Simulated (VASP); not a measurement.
VASP runs on SiGe (a trial cell in the NiAs structure, space group P6_3/mmc) share one base input (PBE GGA, plane waves, VASP's PBE PAW potentials (set 64)) and change the settings named in each case.

### KPOINTS
```
Automatic mesh
0
gamma
 9 9 6
```

**INCAR**
```
SYSTEM = SiGe
PREC = Accurate
ENCUT = 400
EDIFF = 1E-6
NELM = 100
ALGO = Normal
LREAL = .FALSE.
LASPH = .TRUE.
ISMEAR = 1
SIGMA = 0.1
GGA = PE
LMAXMIX = 4
LWAVE = .FALSE.
LCHARG = .FALSE.
ISIF = 2
```

### POSCAR
```
SiGe
10.4392280
  0.3587430986   0.0000000000   0.0000000000
 -0.1793715014   0.3106806365   0.0000000000
  0.0000000000   0.0000000000   0.5000000000
Ge Si
2 2
Cart
  0.0000000000   0.0000000000   0.0000000000
  0.0000000000   0.0000000000   0.2500000000
 -0.0000001474   0.2071205279   0.1250000000
  0.1793717447   0.1035601086   0.3750000000
```

POTCAR, in this order: Ge_d Si (PBE.64 set). Program: vasp_std.

```json
[
 {"change": "base run", "E(σ→0) (eV/atom)": "-4.3140", "pressure (GPa)": "19.09", "−TS (eV)": "0.0005", "irreducible k-points": "48"},
 {"change": "KGAMMA = .TRUE., KSPACING = 0.25, KPOINTS file removed", "E(σ→0) (eV/atom)": "(withheld)", "pressure (GPa)": "(withheld)", "−TS (eV)": "(withheld)", "irreducible k-points": "30"},
 {"change": "KGAMMA = .TRUE., KSPACING = 0.6, KPOINTS file removed", "E(σ→0) (eV/atom)": "-4.3532", "pressure (GPa)": "19.23", "−TS (eV)": "-0.0057", "irreducible k-points": "8"},
 {"change": "KGAMMA = .TRUE., KSPACING = 0.16, KPOINTS file removed", "E(σ→0) (eV/atom)": "-4.3127", "pressure (GPa)": "19.13", "−TS (eV)": "-0.0032", "irreducible k-points": "105"},
 {"change": "KGAMMA = .FALSE., KSPACING = 0.2, KPOINTS file removed", "E(σ→0) (eV/atom)": "(withheld)", "pressure (GPa)": "(withheld)", "−TS (eV)": "(withheld)", "irreducible k-points": "120"},
 {"change": "KGAMMA = .TRUE., KSPACING = 0.35, KPOINTS file removed", "E(σ→0) (eV/atom)": "-4.3114", "pressure (GPa)": "18.82", "−TS (eV)": "-0.0011", "irreducible k-points": "21"}
]
```

Q: Fill in the missing entries.

A: 
- KGAMMA = .FALSE., KSPACING = 0.2, KPOINTS file removed, E(σ→0) (eV/atom): -4.3231
- KGAMMA = .FALSE., KSPACING = 0.2, KPOINTS file removed, pressure (GPa): 19.21
- KGAMMA = .FALSE., KSPACING = 0.2, KPOINTS file removed, −TS (eV): -0.0004
- KGAMMA = .TRUE., KSPACING = 0.25, KPOINTS file removed, E(σ→0) (eV/atom): -4.3346
- KGAMMA = .TRUE., KSPACING = 0.25, KPOINTS file removed, pressure (GPa): 19.02
- KGAMMA = .TRUE., KSPACING = 0.25, KPOINTS file removed, −TS (eV): -0.0031

The base run's pressure lies -0.28 GPa from that at 750 eV (Pulay error).

Left out are runs that ran out of time, are held back, or changed the cell or the kind of run, fixed moments of cells without a moment, rows past the twelfth, gaps on odd meshes, pressures of charged cells and columns that move by less than the noise.

The structure was generated: SiGe was put into the NiAs type (P6_3/mmc), which need not be its known phase. The cell was not relaxed at this level.
